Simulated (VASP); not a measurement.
Entries from a set of simulations; values are calculated unless marked as measured.

### A slab model of Nb(110)

The cell holds 7 atoms: 7 Nb. Cell: a = 2.858 Å, b = 2.858 Å, c = 32.001 Å, α = 90.0°, β = 90.0°, γ = 70.5°. Vacuum lies along c.

```xyz
7
Lattice="2.3335 -1.6500 0.0000 2.3335 1.6500 0.0000 0.0000 0.0000 32.0007" Properties=species:S:1:pos:R:3
Nb    0.0000    0.0000    9.0000
Nb    2.3335    0.0000   11.3335
Nb    0.0000    0.0000   13.6669
Nb    2.3335    0.0000   16.0004
Nb    0.0000    0.0000   18.3338
Nb    2.3335    0.0000   20.6673
Nb    0.0000    0.0000   23.0007
```

```
method                                           : LDA; plane waves and PAW (Nb_pv) (and 1 further level or step)
program                                          : VASP 6.6.1
settings of one run                              : field 0.05, PAW datasets (Nb_pv), PAW release LDA 64, 18×18×1 k-mesh, ENCUT 300 eV, ISMEAR -1, SIGMA 0.1 eV
notes                                            : The cell in the plane was kept as given and was not relaxed here.
work function of the clean slab                  : 4.80 eV
polarisability per area of the slab or monolayer : 1.45 Å
```

The work function is 4.80 eV at both faces. No atom was relaxed.

Wall times in the study that this comes from, which may hold more runs than are used here (VASP, LDA, Nb, 7 atoms, k-mesh 18×18×1, cutoff 300 eV), all on 2 MPI ranks of AMD EPYC 7R43 (Zen 3), shared host:

| run | runs | wall time |
| --- | --- | --- |
| SCF, bands and DOS | 1 | 7.4 min |
| SCF | 2 | 6.7 min each |

[Lines on the potential files, build, host, timing and source positions are cut from VASP's logs without a mark.]

[Logs are printed without paths, hosts, clocks, repeated set-up lines and the standing remarks that a program may print on its own settings, such as how far it seeks lower states.]

[Hosts, paths, dates, database ids (printed as entryN), source tags and the programs' standing remarks are cut or masked in the printed files.]

[Runs that stopped without an error message from VASP are left out.]

[In band tables of VASP the shares of atoms and orbitals are scaled to a sum of 1 inside the atoms' spheres.]
